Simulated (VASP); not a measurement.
All values below come from PBE GGA, VASP's PBE PAW potentials (set 64) (plane waves; VASP).

Input for VASP

POSCAR:
```
SrSe
4.4123460
  0.0000000000   0.7071068316   0.7071068316
  0.7071068316   0.0000000000   0.7071068316
  0.7071068316   0.7071068316   0.0000000000
Sr Se
1 1
Direct
  0.0000000000   0.0000000000   0.0000000000
  0.5000000000   0.5000000000   0.5000000000
```

### INCAR
```
ISMEAR  =  0   ! Gaussian
GGA  =  PE   ! PBE
NELM  =  1   ! most electronic steps
LOPTICS  =  .TRUE.
ENCUT  =  500   ! plane-wave cut-off (eV)
LCHARG  =  .FALSE.
NBANDS  =  64
LREAL  =  .FALSE.   ! projection in real space or not
PREC  =  Normal
LASPH  =  .TRUE.   ! aspherical one-centre terms
LWAVE  =  .TRUE.
SYSTEM  =  SrSe
ALGO  =  Exact
EDIFF  =  1E-8
SIGMA  =  0.01   ! width (eV)
```

KPOINTS:
```
Automatic mesh
0
Gamma
4 4 4
0 0 0
```

POTCAR, in this order: Sr_sv_GW Se_GW (PBE.64 set). Program: vasp_std. Read from the step before: WAVECAR.

The resulting files:

**OSZICAR**
```
       N       E                     dE             d eps       ncg     rms          rms(c)
DIA:   1    -0.139877143948E+02   -0.13988E+02    0.00000E+00     0   0.000E+00
   1 F= -.13987714E+02 E0= -.13987714E+02  d E =-.168940E-71
 imaginary and real dielectric function
```

### OUTCAR
```


 plasma frequency squared (from intraband transitions) (eV^2)
  --------------------------------------------------------------------------------------
       0.000      -0.000       0.000
       0.000       0.000       0.000
       0.000      -0.000       0.000

 plasma frequency squared (from interband transitions, int dw w eps(2)(w)) (eV^2)
  --------------------------------------------------------------------------------------
     350.534       0.000       0.000      -0.000      -0.000       0.000
       0.000       0.000     350.534       0.000       0.000      -0.000
      -0.000      -0.000       0.000       0.000     350.534       0.000
```
(Selected blocks of OUTCAR.)

OUTCAR:
```
 val. band max:        2.5094730482   @ k =   0.0000   0.0000   0.0000

 cond. band min:       4.6956401575   @ k =   0.5000   0.5000   0.0000



 k-point     1 :       0.0000    0.0000    0.0000
  band No.  band energies     occupation
      1     -31.4037      2.00000
      2     -13.3761      2.00000
      3     -13.3761      2.00000
      4     -13.3761      2.00000
      5      -8.7698      2.00000
      6       2.5095      2.00000
      7       2.5095      2.00000
      8       2.5095      2.00000
      9       5.4996      0.00000
     10       6.5210      0.00000
     11       6.5210      0.00000
     12       6.5210      0.00000
     13       7.3549      0.00000
     14       7.3549      0.00000
     15      11.3720      0.00000
     16      16.8329      0.00000
     17      16.8329      0.00000
     18      16.8329      0.00000
     19      17.6295      0.00000
     20      17.6295      0.00000
     21      17.6295      0.00000
     22      20.3592      0.00000
     23      20.3592      0.00000
     24      23.0318      0.00000
     25      24.3595      0.00000
     26      24.3595      0.00000
     27      24.3595      0.00000
     28      25.1559      0.00000
     29      25.1559      0.00000
     30      25.1559      0.00000
     31      26.8207      0.00000
     32      26.8207      0.00000
     33      29.4813      0.00000
     34      29.4813      0.00000
     35      29.4813      0.00000
     36      33.8202      0.00000
     37      34.0825      0.00000
     38      34.0825      0.00000
     39      34.0825      0.00000
     40      35.3490      0.00000
     41      35.3490      0.00000
     42      35.3490      0.00000
     43      35.4663      0.00000
     44      38.2477      0.00000
     45      38.2477      0.00000
     46      38.2477      0.00000
     47      38.6874      0.00000
     48      38.8341      0.00000
     49      38.8341      0.00000
     50      38.8341      0.00000
     51      40.2231      0.00000
     52      40.2231      0.00000
...
```

The density is held fixed in this step, so its total energy and stress have no physical meaning.

The compound is SrSe in the rock salt structure. The cell was not relaxed at this level. The k-mesh is coarse (spacing up to 0.44 per Å, 2π included), so the numbers may not be converged in it.
